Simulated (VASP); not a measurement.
All values below come from PBE GGA with D3 dispersion (Becke-Johnson damping), VASP's PBE PAW potentials (set 64) (plane waves; VASP 6.6.1).

The input files of a VASP run:

KPOINTS:
```
K-points
0
G
8 8 8
```

File POSCAR:
```
KF
1
    0.0000000000     2.6750000000     2.6750000000
    2.6750000000     0.0000000000     2.6750000000
    2.6750000000     2.6750000000     0.0000000000
K F
1 1
Direct
  0.0000000000   0.0000000000   0.0000000000
  0.5000000000   0.5000000000   0.5000000000
```

INCAR:
```
NSW = 60   # most ionic steps
EDIFF = 1E-6
ISIF = 3
IBRION = 2
IVDW = 12
SIGMA = 0.05   # width (eV)
LCHARG = F
LREAL = F
GGA = PE
ALGO = Normal   # blocked Davidson
SYSTEM = KF
ENCUT = 520
EDIFFG = -0.01
PREC = Accurate
NELM = 100
LWAVE = F
ISMEAR = 0   # Gaussian
LASPH = T   # aspherical one-centre terms
```

POTCAR, in this order: K_sv F (PBE.64 set). Program: vasp_std.

What VASP printed:

### OSZICAR
```
       N       E                     dE             d eps       ncg     rms          rms(c)
DAV:   1     0.116724335312E+03    0.11672E+03   -0.84967E+03   696   0.130E+03
DAV:   2    -0.477269242055E+01   -0.12150E+03   -0.11186E+03   916   0.328E+02
DAV:   3    -0.942274322421E+01   -0.46501E+01   -0.46298E+01   876   0.608E+01
DAV:   4    -0.955484701742E+01   -0.13210E+00   -0.13203E+00  1060   0.852E+00
DAV:   5    -0.955590244405E+01   -0.10554E-02   -0.10554E-02   888   0.932E-01    0.632E+00
DAV:   6    -0.831805929522E+01    0.12378E+01   -0.43501E+00   752   0.184E+01    0.382E+00
DAV:   7    -0.829188335578E+01    0.26176E-01   -0.12335E-01   948   0.313E+00    0.230E+00
DAV:   8    -0.828915956236E+01    0.27238E-02   -0.55283E-02   744   0.279E+00    0.207E-01
DAV:   9    -0.829075747471E+01   -0.15979E-02   -0.64581E-03   960   0.667E-01    0.121E-01
DAV:  10    -0.829129501391E+01   -0.53754E-03   -0.87903E-04   768   0.300E-01    0.581E-02
DAV:  11    -0.829142233767E+01   -0.12732E-03   -0.33808E-04   756   0.152E-01    0.196E-02
DAV:  12    -0.829141417567E+01    0.81620E-05   -0.58281E-05   868   0.660E-02    0.678E-03
DAV:  13    -0.829141382383E+01    0.35185E-06   -0.45485E-06   760   0.218E-02
   1 F= -.86067491E+01 E0= -.86067491E+01  d E =-.860675E+01
```

File OUTCAR:
```
------------------------ aborting loop because EDIFF is reached ----------------------------------------
 Edisp (eV)   -0.31534
  FORCE on cell =-STRESS in cart. coord.  units (eV):
  Direction    XX          YY          ZZ          XY          YZ          ZX
  --------------------------------------------------------------------------------------
  Total       0.00122     0.00122     0.00122     0.00000     0.00000    -0.00000
  in kB       0.05124     0.05124     0.05124     0.00000     0.00000    -0.00000
  external pressure =        0.05 kB  Pullay stress =        0.00 kB
  volume of cell :       38.28
      direct lattice vectors                 reciprocal lattice vectors
     0.000000000  2.675000000  2.675000000    -0.186915888  0.186915888  0.186915888
     2.675000000  0.000000000  2.675000000     0.186915888 -0.186915888  0.186915888
     2.675000000  2.675000000  0.000000000     0.186915888  0.186915888 -0.186915888
  FREE ENERGIE OF THE ION-ELECTRON SYSTEM (eV)
  ---------------------------------------------------
  free  energy   TOTEN  =        -8.6067491021 eV

  energy  without entropy=       -8.6067491021  energy(sigma->0) =       -8.60674910

 reached required accuracy - stopping structural energy minimisation
```
(Selected blocks of OUTCAR.)

The compound is KF in the rock salt structure. The relaxation of cell and ions stopped after its first step, since the starting cell already met the force criterion at this level.
